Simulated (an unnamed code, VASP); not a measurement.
# TiS2 (1T-TiS2, 1 layer) in two plane-wave programs

Aim: how closely do two programs agree when they are given the same cell, functional and k mesh? Of the first pair: The structure shown is the start of the unnamed-code relaxation below; VASP solves that cell, so the two are compared at the walk's first step.

Method: plane waves, with VASP 6.6.1 beside it; PBE, in the unnamed code.

### Step 1. The structure

The cell holds 3 atoms: 2 S and 1 Ti. Its edges and angles: a = 3.410 Å, b = 3.410 Å, c = 25.114 Å, α = 90.0°, β = 90.0°, γ = 120.0°. Vacuum lies along c.

### Step 2. The unnamed code: relaxation, PBE

The unnamed code runs on its default PAW (the set named soft_2) files.

The two programs are compared at the cell with which this relaxation starts, whose forces are those of its first step.

File input.yaml:

```yaml
crystal:
  lattice:
    - [3.41, 0.0, 0.0]
    - [-1.705, 2.9531466269, 0.0]
    - [0.0, 0.0, 25.1138828923]
  atoms:
    - { symbol: S, position: [0.6666666667, 0.3333333333, 0.4380047501] }
    - { symbol: Ti, position: [0.0, 0.0, 0.5] }
    - { symbol: S, position: [0.3333333333, 0.6666666667, 0.5619952499] }
kpoints:
  mp_grid: { grid: [12, 12, 1] }
hamiltonian:
  xc: pbe
scf:
  occupations: { method: fermi_dirac, width: 0.05 }
  convergence: { dr2_threshold: 1.0e-08 }
efield:
  axis: 3
  dipole_correction: true
  ramp_position: 0.97
  ramp_width: 0.04
relax:
  f_tol: 0.01
  cell: { fix: [c, alpha, beta] }
output:
  write_potential: true
  write_density: true
  volumetric_format: npy
```

The run is started by

```sh
$ dft run input.yaml --threads 4 --pin off --max-ram 8192MiB --backend cpu --events-out ev --progress --plain --runs-dir out
```

Numbers of over 12 decimals in the logs are rounded to 6 here.

The log of the run:

```text
Warning: relax.cell: scf.convergence.dr2_threshold = 1e-8 eV is looser than the 3e-10 eV advised for a relaxation that steers and ends on the stress (1e-10 eV for each atom of the cell: 3). What an SCF threshold leaves in a stress goes as its square root, and in the free energy as the threshold itself, and one threshold admits the most on a small cell: [figures from the program's tests cut] Set scf.convergence.dr2_threshold to 3e-10 eV or tighter. The threshold is an SCF's pass mark: one that does not reach it within its budget of iterations ends unconverged, or closes short of it on a stop that the run arms, and scf.convergence.dr2_threshold's page says what that costs each kind of run
Engine: dft, aarch64-unknown-linux-gnu
Pseudopotentials: kind: paw
Pseudopotential: S, paw, valence charge 6, recommended cutoff 420 eV (normal), S.paw
Pseudopotential: Ti, paw, valence charge 12, recommended cutoff 420 eV (normal), Ti.paw
Functional definition: PBE
  parameter kappa = 0.804
  parameter beta = 0.066725
  exchange = pbe_x(kappa = kappa, mu = beta*pi^2/3)
  correlation = pbe_c(beta = beta)
Crystal: 3 atoms, lattice volume = 252.903 Å³
Basis set: ecut = 420 eV, 4943 PW (Γ), exchange–correlation on 48×48×360 points (8 copies of the dense FFT grid, shifted against one another)
Bands: 16, of which v1, the nominal top of the filled ones, is band 12 counted from 1 (11 counted from 0)
Symmetry: 6 space group operations
k-points: 19 of 144 (time reversal used)
Non-local potential: S, projectors of the file, l = 0: 2, l = 1: 2, l = 2: 2
Non-local potential: Ti, projectors of the file, l = 0: 3, l = 1: 2, l = 2: 3, l = 3: 1
PAW form: soft (Blöchl's): semilocal exchange-correlation on the pseudo side does not see the compensation charge
PAW one-centre angular grid: S, 110 points (default); XC on 64 Gauss nodes
PAW one-centre angular grid: Ti, 590 points (default); XC on 64 Gauss nodes
Initial density: superposition of atomic densities (neutral atoms: chi_scale 0, normalization atom), corrected by the library's trained network
Initial wavefunctions: pseudopotential atomic-orbital guess
Functional: x = pbe(κ = 0.804, μ = 0.219515), c = pbe(β = 0.066725)
SCF iter   1: F=—  HF=-4307.484144 eV  |F-HF|=—  |Δ(HF+E_count)|=         —  Δρ=1.02e-3  dr2=4.32e-3  ethr=1.77e-3  p=0.000 e·Å  D=5.08e-7 V/Å  ΔV_dip=-0.00 eV  dr2_dipole=1.62e-9  V_vac-E_F(+/−)=5.95/5.95 eV  ⟨swp⟩=8.1  Hψ=1946  notcnv=0
efield: sawtooth ramp at fractional position 0.9700 (set: `efield.ramp_position`, or a place that a band, a saddle search or an elastic batch's reference lends), width 0.0400; the density the first Hamiltonian is built on has a dipole p = 0.000 e·Å; the dipole correction subtracts the counter field D = 5.08e-7 V/Å, which shifts the + side's vacuum level by -0.00 eV against the − side's; the planar-averaged density in the ramp window peaks in size at 4.6e-7 e/Å³
preconditioner: auto → LDOS  [metal: Δε(μ)=0.108 eV  Ē_g=6.577 eV  σ=0.050 eV  W_gap=0.43  n_scr=14 (ndim 8)  ℏωp=9.3 eV  f_vac=0.726  D(μ)=0.72/eV (n_scr^D=4)  β→1.0]
SCF iter   2: F=—  HF=-4307.488101 eV  |F-HF|=—  |Δ(HF+E_count)|=   3.96e-3  Δρ=1.51e-3  dr2=1.58e-2  ethr=1.80e-5  p=-0.000 e·Å  D=-5.33e-6 V/Å  ΔV_dip=0.00 eV  dr2_dipole=1.90e-8  V_vac-E_F(+/−)=5.98/5.98 eV  ⟨swp⟩=3.3  Hψ=833  notcnv=0
SCF iter   3: F=—  HF=-4307.486597 eV  |F-HF|=—  |Δ(HF+E_count)|=   1.50e-3  Δρ=3.40e-4  dr2=7.34e-4  ethr=1.80e-5  p=0.000 e·Å  D=4.44e-6 V/Å  ΔV_dip=-0.00 eV  dr2_dipole=4.82e-10  V_vac-E_F(+/−)=5.91/5.91 eV  ⟨swp⟩=2.0  Hψ=494  notcnv=0
SCF iter   4: F=—  HF=-4307.486538 eV  |F-HF|=—  |Δ(HF+E_count)|=   5.89e-5  Δρ=5.16e-5  dr2=2.36e-5  ethr=3.06e-6  p=-0.000 e·Å  D=-1.26e-6 V/Å  ΔV_dip=0.00 eV  dr2_dipole=9.84e-11  V_vac-E_F(+/−)=5.91/5.91 eV  ⟨swp⟩=1.9  Hψ=345  notcnv=0
SCF iter   5: F=—  HF=-4307.486500 eV  |F-HF|=—  |Δ(HF+E_count)|=   3.83e-5  Δρ=1.84e-5  dr2=1.03e-6  ethr=9.85e-8  p=-0.000 e·Å  D=-7.81e-7 V/Å  ΔV_dip=0.00 eV  dr2_dipole=1.79e-12  V_vac-E_F(+/−)=5.92/5.92 eV  ⟨swp⟩=2.0  Hψ=456  notcnv=0
SCF iter   6: F=—  HF=-4307.486465 eV  |F-HF|=—  |Δ(HF+E_count)|=   3.43e-5  Δρ=3.27e-6  dr2=1.91e-8  ethr=4.30e-9  p=-0.000 e·Å  D=-8.64e-7 V/Å  ΔV_dip=0.00 eV  dr2_dipole=2.65e-13  V_vac-E_F(+/−)=5.92/5.92 eV  ⟨swp⟩=2.2  Hψ=468  notcnv=0
SCF iter   7: F=-4307.486466 eV  HF=-4307.486466 eV  |F-HF|=3.27e-8  |Δ(HF+E_count)|=   3.42e-7  Δρ=9.02e-7  dr2=1.61e-9  ethr=4.17e-11  p=-0.000 e·Å  D=-1.02e-6 V/Å  ΔV_dip=0.00 eV  dr2_dipole=2.74e-13  V_vac-E_F(+/−)=5.92/5.92 eV  ⟨swp⟩=9.6  Hψ=2019  notcnv=0
SCF 1 converged in 7 iterations: F = -4307.486466 eV  dr2 = 1.61e-9
[...]
SCF iter   5: F=—  HF=-4307.693751 eV  |F-HF|=—  |Δ(HF+E_count)|=   4.51e-5  Δρ=2.44e-6  dr2=6.97e-9  ethr=4.17e-11  p=-0.000 e·Å  D=-2.26e-8 V/Å  ΔV_dip=0.00 eV  dr2_dipole=2.17e-11  V_vac-E_F(+/−)=5.80/5.80 eV  ⟨swp⟩=8.5  Hψ=2387  notcnv=0
SCF iter   6: F=-4307.693751 eV  HF=-4307.693751 eV  |F-HF|=2.21e-9  |Δ(HF+E_count)|=   2.23e-8  Δρ=1.01e-6  dr2=3.02e-9  ethr=2.90e-11  p=-0.000 e·Å  D=-2.34e-6 V/Å  ΔV_dip=0.00 eV  dr2_dipole=1.82e-10  V_vac-E_F(+/−)=5.80/5.80 eV  ⟨swp⟩=7.0  Hψ=2018  notcnv=0
SCF 4 converged in 6 iterations: F = -4307.693751 eV  dr2 = 3.02e-9
relax step   4: F+E_penalty+E_count = -4307.69375145 eV  Δ(F+E_penalty+E_count) = -6.423e-4 eV  max|allowed force component| = 7.614e-3 eV/Å  Δτ_max = 0.0002 Å  P = -0.034 GPa  Ω = 253.945 Å³  energy of the carried Pulay correction = -1.168e-5 eV  fix = [c, alpha, beta]  reactions: c -0.014 GPa  (6 SCF iters, accepted)
Initial wavefunctions: pseudopotential atomic-orbital guess (no wavefunctions were taken with the density)
iter 1 solved again at ethr=8.17e-7 eV; its pass at ethr=3.10e-3 eV (dr2=1.96e-4 eV) is discarded
SCF iter   1: F=—  HF=-4307.693557 eV  |F-HF|=—  |Δ(HF+E_count)|=         —  Δρ=2.24e-5  dr2=3.28e-8  ethr=8.17e-7  p=-0.000 e·Å  D=-2.34e-6 V/Å  ΔV_dip=0.00 eV  dr2_dipole=1.70e-10  V_vac-E_F(+/−)=5.80/5.80 eV  ⟨swp⟩=3.8  Hψ=2891  notcnv=0
efield: sawtooth ramp at fractional position 0.9700 (set: `efield.ramp_position`, or a place that a band, a saddle search or an elastic batch's reference lends), width 0.0400; the density the first Hamiltonian is built on has a dipole p = -0.000 e·Å; the dipole correction subtracts the counter field D = -2.34e-6 V/Å, which shifts the + side's vacuum level by +0.00 eV against the − side's; the planar-averaged density in the ramp window peaks in size at 1.9e-6 e/Å³
eigensolver tolerance schedule: the retry pair's looser diagonalisation over-reported the residual by 5969.66 of it (diagonalisation noise at an unbounded share of the residual, at the tolerance the schedule requests for it); recorded, not acted on — ethr = c·dr2/N_el stays at c = 1.0e-1
preconditioner: auto → LDOS  [insulator: Δε(μ)=0.392 eV  Ē_g=6.879 eV  σ=0.050 eV  W_gap=0.54  n_scr=14 (ndim 8)  ℏωp=9.3 eV  f_vac=0.736  D(μ)=0.40/eV (n_scr^D=4)  ε∞_Penn≈2.8  β→1.0]
SCF iter   2: F=—  HF=-4307.693764 eV  |F-HF|=—  |Δ(HF+E_count)|=   2.07e-4  Δρ=2.33e-6  dr2=2.17e-8  ethr=1.37e-10  p=0.000 e·Å  D=3.36e-6 V/Å  ΔV_dip=-0.00 eV  dr2_dipole=9.07e-10  V_vac-E_F(+/−)=5.80/5.80 eV  ⟨swp⟩=4.2  Hψ=843  notcnv=0
SCF iter   3: F=—  HF=-4307.693761 eV  |F-HF|=—  |Δ(HF+E_count)|=   3.22e-6  Δρ=1.25e-6  dr2=1.13e-8  ethr=9.03e-11  p=-0.000 e·Å  D=-4.51e-6 V/Å  ΔV_dip=0.00 eV  dr2_dipole=9.46e-10  V_vac-E_F(+/−)=5.80/5.80 eV  ⟨swp⟩=3.3  Hψ=629  notcnv=0
SCF iter   4: F=-4307.693764 eV  HF=-4307.693764 eV  |F-HF|=4.50e-7  |Δ(HF+E_count)|=   2.76e-6  Δρ=6.72e-7  dr2=1.18e-9  ethr=4.17e-11  p=-0.000 e·Å  D=-5.28e-7 V/Å  ΔV_dip=0.00 eV  dr2_dipole=9.05e-13  V_vac-E_F(+/−)=5.80/5.80 eV  ⟨swp⟩=11.6  Hψ=2144  notcnv=0
SCF 5 converged in 4 iterations: F = -4307.693764 eV  dr2 = 1.18e-9
relax step   5: F+E_penalty+E_count = -4307.69376398 eV  Δ(F+E_penalty+E_count) = -1.253e-5 eV  max|allowed force component| = 7.639e-3 eV/Å  Δτ_max = 0.0000 Å  P = -0.033 GPa  Ω = 253.945 Å³  fix = [c, alpha, beta]  reactions: c -0.014 GPa  stress off target by 4.34e-2 GPa on what of the cell is left free  SCF on the basis re-selected at this cell (its energy is not comparable with the rows above)  (4 SCF iters)
basis re-selected at this cell: Δ(F+E_penalty+E_count) = -1.253e-5 eV, ΔP = +0.000 GPa vs the last step (what re-selecting the basis moved, of the pressure what is left beyond the Pulay correction that the steps carried, after the strain that the cell walked since its last selection, with what the two solves' SCF thresholds leave and, on support functions, any second-order correction that the steps lacked; it is no m [...]
WARN: The input density's exchange-correlation potential varies sharply where the density is thin. Do not read a vacuum level from v_tot or v_xc, or from such a field of the output density. On a cell that repeats whose density bears no net charge and no dipole along the vacuum's axis use v_es (v_loc + v_h of the components); under efield.dipole_correction with no amplitude use v_es + v_field, which holds any external [...]
SCF converged after 4 iterations
Free energy (F): -4307.693764 eV
Harris-Foulkes:  -4307.693764 eV  (|F-HF|=4.50e-7)
Internal energy: -4307.690318 eV  (E = F + TS)
E sigma→0 (E₀):  -4307.692041 eV
Entropy (-TS):   -0.003446 eV (-1.149 meV/atom)
Fermi energy:    -2.725129 eV
Dipole field:    D = -0.000002 V/Å  (p = -0.000002 e·Å, saw-weighted, corrected)
Work function:   Φ+ = 5.7994 eV   Φ− = 5.7994 eV
Levels:          The Fermi level and band energies are counted from a zero that moves with the ramp; work functions are not
--- Per-component energies (eV) ---
  E_band       = -467.222355
  E_kinetic    = 484.527142
  E_local      = -16594.351260  (includes V_loc(G=0)·N_el)
  E_nonlocal   = 62.584525
  E_hartree    = 8027.830622
  E_xc         = -292.099225
  E_vxc        = -297.284681  (∫ρ·V_xc dr)
  E_paw        = -2246.700750  (= ΣΔE_a)
  E_vpaw       = -178.360033  (= ΣTr[D̂ρ^β])
  E_aug_tail   = 0.000133  (compensation charges beyond the density's cutoff)
  E_efield     = 0.000000  (sawtooth field / dipole correction)
  E_vefield    = 0.000010  (∫n·V_field dr)
  E_ewald      = 6250.518495
  E_smearing   = -0.003446  (= −TS)
  E_closure    = 0.000000  (closes the sum)
  Σ components = -4307.693764   (vs F -4307.693764, Δ=0.00e0)
--- Forces (eV/Å), atoms counted from 1 ---
  atom   1  S      0.00000000     0.00000000     0.00763889
  atom   2  Ti     0.00000000     0.00000000    -0.00002192
  atom   3  S      0.00000000     0.00000000    -0.00761608
  max |Σ_I F_I| component: 8.89e-7 eV/Å
--- Stress (GPa, compression-positive) ---
       -0.043357       0.000000       0.000000
        0.000000      -0.043357       0.000000
        0.000000       0.000000      -0.013571
  P = ⅓ Tr σ = -0.0334 GPa (-0.334 kbar)
--- Band table (eV; the first three rows and the last of 19) ---
  k-point 0: bands = [... 8 lower, -5.4908, -4.1199, -2.7171, -2.7171, -2.2815, -2.2815, -1.6338, 0.8801]
  k-point 1: bands = [... 8 lower, -5.4620, -3.9169, -3.4086, -3.1096, -2.1116, -1.9045, -1.4781, 0.5869]
  k-point 2: bands = [... 8 lower, -5.3943, -4.5173, -3.6709, -3.5886, -2.1686, -1.4890, -1.2086, 0.1667]
  k-point 18: bands = [... 8 lower, -6.7343, -5.3489, -5.1091, -5.1091, -1.6127, -1.1255, -1.1255, 0.4750]
--- Relaxed structure (4 steps of the walk, 4 accepted, 1 SCFs on fresh bases) ---
  F+E_penalty+E_count = -4307.69376398 eV   max|allowed force component| = 7.639e-3 eV/Å   (the final SCF, on the basis selected at the relaxed cell)
  cell:  # Å, volume = 253.9447 Å³
    - [3.417019, 5.194759155107051e-19, 0]
    - [-1.708509, 2.959225, 0]
    - [0, 0, 25.1138828923]
  atoms:
    - { symbol: S, position: [0.666667, 0.333333, 0.443489] }
    - { symbol: Ti, position: [0, 0, 0.500000] }
    - { symbol: S, position: [0.333333, 0.666667, 0.556511] }
```

Wall time 8.5 s (4 threads of Arm Neoverse V2, shared host); peak memory 0.51 GiB.

### Step 3. VASP: single point, PBE, start cell, pair 1

The same cell, functional, mesh and smearing now go to VASP, with its own data sets.

Lines of VASP's logs that name or quote its potential files are left out.

File INCAR:

```
SYSTEM = TiS2
PREC = Accurate
ENCUT = 400
EDIFF = 1E-06
NELM = 120
ISMEAR = -1
SIGMA = 0.05
LREAL = .FALSE.
ALGO = Normal
GGA = PE
NBANDS = 18
LASPH = .TRUE.
LORBIT = 11
LWAVE = .FALSE.
LCHARG = .FALSE.
ISIF = 2
LDIPOL = .TRUE.
IDIPOL = 3
DIPOL = 0.5 0.5 0.5
LVHAR = .TRUE.
GGA_COMPAT = .FALSE.
NELMDL = -8
```

File POSCAR:

```
TiS2
1.0
    3.4100000000      0.0000000000      0.0000000000
   -1.7050000000      2.9531470000      0.0000000000
    0.0000000000      0.0000000000     25.1138830000
S Ti
2 1
Direct
    0.6666666102      0.3333332205      0.4380047482
    0.3333332205      0.6666664409      0.5619952518
    0.0000000000      0.0000000000      0.4999999801
```

File KPOINTS:

```
Automatic mesh
0
Gamma
12 12 1
0 0 0
```

PAW data sets: S and Ti_sv (PBE family, release 64).

The run is started by

```sh
$ mpirun -np 1 vasp_std
```

The log of the run:

```text
[banner, memory and clock lines left out]
running    1 mpi-ranks, on    1 nodes
 distrk:  each k-point on    1 cores,    1 groups
 distr:  one band on    1 cores,    1 groups

 POSCAR found type information on POSCAR S Ti
 POSCAR found :  2 types and       3 ions
 LDA part: xc-table for (Slater+PW92), standard interpolation
 POSCAR, INCAR and KPOINTS ok, starting setup
 FFT: planning ... GRIDC
 FFT: planning ... GRID_SOFT
 FFT: planning ... GRID
 WAVECAR not read
 entering main loop
       N       E                     dE             d eps       ncg     rms          rms(c)
DAV:   1     0.155122763412E+03    0.15512E+03   -0.99026E+03   836   0.854E+02
DAV:   2     0.297944074751E+00   -0.15482E+03   -0.15238E+03   930   0.236E+02
DAV:   3    -0.228106529593E+02   -0.23109E+02   -0.22972E+02  1120   0.817E+01
DAV:   4    -0.238708641324E+02   -0.10602E+01   -0.10587E+01   952   0.169E+01
DAV:   5    -0.239398452838E+02   -0.68981E-01   -0.68974E-01  1082   0.337E+00
DAV:   6    -0.239404979801E+02   -0.65270E-03   -0.65265E-03   990   0.431E-01
DAV:   7    -0.239405251246E+02   -0.27145E-04   -0.27144E-04  1054   0.669E-02
DAV:   8    -0.239405254064E+02   -0.28179E-06   -0.28170E-06  1008   0.807E-03    0.136E+01
DAV:   9    -0.215299438920E+02    0.24106E+01   -0.39735E+01   830   0.468E+01    0.137E+01
DAV:  10    -0.203557727696E+02    0.11742E+01   -0.31365E+01   878   0.381E+01    0.651E+00
DAV:  11    -0.198238845360E+02    0.53189E+00   -0.50211E+00   728   0.174E+01    0.298E+00
DAV:  12    -0.197995987233E+02    0.24286E-01   -0.18418E-01   780   0.320E+00    0.197E+00
DAV:  13    -0.197503403941E+02    0.49258E-01   -0.26680E-01   848   0.352E+00    0.647E-01
DAV:  14    -0.197570112550E+02   -0.66709E-02   -0.44952E-02   782   0.160E+00    0.724E-01
[...]
DAV:  21    -0.197490247706E+02   -0.76371E-04   -0.98290E-05   872   0.654E-02    0.134E-02
DAV:  22    -0.197490580237E+02   -0.33253E-04   -0.12658E-05   814   0.295E-02    0.745E-03
DAV:  23    -0.197490951090E+02   -0.37085E-04   -0.39181E-06   748   0.108E-02    0.468E-03
DAV:  24    -0.197491096151E+02   -0.14506E-04   -0.75132E-07   582   0.357E-03    0.206E-03
DAV:  25    -0.197491191123E+02   -0.94971E-05   -0.40539E-07   600   0.329E-03    0.561E-04
DAV:  26    -0.197491237754E+02   -0.46631E-05   -0.18114E-07   560   0.159E-03    0.593E-04
DAV:  27    -0.197491256852E+02   -0.19099E-05   -0.92990E-08   532   0.154E-03    0.212E-04
DAV:  28    -0.197491261543E+02   -0.46902E-06   -0.15167E-08   440   0.491E-04
   1 F= -.19749126E+02 E0= -.19746049E+02  d E =-.615355E-02
```

(Continued in part 2 of 2.)

[Lines on the potential files, build, host, timing and source positions are cut from VASP's logs without a mark.]

[Logs are printed without paths, hosts, clocks, repeated set-up lines and the standing remarks that a program may print on its own settings, such as how far it seeks lower states.]

[Hosts, paths, dates, database ids (printed as entryN), source tags and the programs' standing remarks are cut or masked in the printed files.]

[VASP runs that did not converge can be left out without a line of their own.]
